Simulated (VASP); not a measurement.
Level of theory: AM05 GGA, VASP's PBE PAW potentials (set 64) (plane waves; VASP).

VASP input:

KPOINTS:
```
Automatic mesh
0
Gamma
16 16 16
0 0 0
```

INCAR:
```
SYSTEM = Ir
PREC = Accurate; ENCUT = 520; LREAL = .FALSE.
LASPH = .TRUE.
EDIFF = 1E-7; NELM = 100; ALGO = Normal
LMAXMIX = 6
ISMEAR = 1; SIGMA = 0.1
GGA = AM
ISIF = 2
LWAVE = .FALSE.; LCHARG = .FALSE.
```

**POSCAR**
```
Ir
2.7564740
  0.0000000000   0.7071067823   0.7071067823
  0.7071067823   0.0000000000   0.7071067823
  0.7071067823   0.7071067823   0.0000000000
Ir
1
Direct
  0.0000000000   0.0000000000   0.0000000000
```

POTCAR, in this order: Ir (PBE.64 set). Program: vasp_std.

Unless said otherwise, spin-orbit coupling is left out, though it shifts the bands of the heavy elements here.

Estimate the energy per atom (σ→0), pressure, band gap (on the k-mesh).

| Quantity | Value |
|---|---|
| energy per atom (σ→0) | -9.486 eV/atom |
| band gap (on the k-mesh) | none (metal, semimetal or under 0.01 eV) |
| pressure | -195.7 kbar |

### OSZICAR
```
...
DAV:   6    -0.957917349796E+01    0.53597E+00   -0.12311E+00  2704   0.153E+01    0.541E+00
DAV:   7    -0.949328357645E+01    0.85890E-01   -0.32185E-01  3032   0.717E+00    0.164E+00
DAV:   8    -0.948775637425E+01    0.55272E-02   -0.19474E-03  2536   0.706E-01    0.692E-01
DAV:   9    -0.948640315020E+01    0.13532E-02   -0.91550E-04  3024   0.514E-01    0.160E-02
DAV:  10    -0.948640538060E+01   -0.22304E-05   -0.44959E-06  3104   0.246E-02    0.461E-03
DAV:  11    -0.948640590402E+01   -0.52342E-06   -0.26794E-07  3160   0.401E-03    0.620E-04
DAV:  12    -0.948640591357E+01   -0.95559E-08   -0.39085E-09  1544   0.791E-04
   1 F= -.94864059E+01 E0= -.94863380E+01  d E =-.203843E-03
```

The compound is Ir in the fcc structure. This cell is one point of a volume scan, at 1.06 of the reference volume.
